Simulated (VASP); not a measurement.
A convergence study with VASP on Ag$_{2}$O (cuprite): one setting is varied, all else stays as given below, so the limit is that of these other settings.

```
CELL_PARAMETERS angstrom
      4.73000     0.00000     0.00000
      0.00000     4.73000     0.00000
      0.00000     0.00000     4.73000
ATOMIC_POSITIONS crystal
  Ag 0.75000 0.25000 0.75000
  Ag 0.25000 0.75000 0.75000
  Ag 0.75000 0.75000 0.25000
  Ag 0.25000 0.25000 0.25000
  O  0.00000 0.00000 0.00000
  O  0.50000 0.50000 0.50000
```

Calculation: PBE GGA, VASP's PBE PAW potentials (set 64) (plane waves; VASP 6.6.1). The tightest run used: 700 eV cut-off, 9×9×9 Monkhorst-Pack mesh, Gaussian smearing of 0.050 eV, potentials Ag O.

```tsv
setting	E (eV/atom)	pressure (GPa)	irreducible k-points
1×1×1 mesh	-2.8391	19.85	1
2×2×2 mesh	-3.6051	3.44	1
3×3×3 mesh	-3.5636	4.20	4
```

Problem. These are the cheaper rows. Estimate the results at 9×9×9 mesh, and how far the last row shown lies from them.

Solution. 
```csv
quantity,tightest run,last row shown is off by
E (eV/atom),-3.5666,0.0030
pressure (GPa),4.01,0.19
```

The compound is Ag2O in the cuprite structure. The cell was not relaxed at this level.
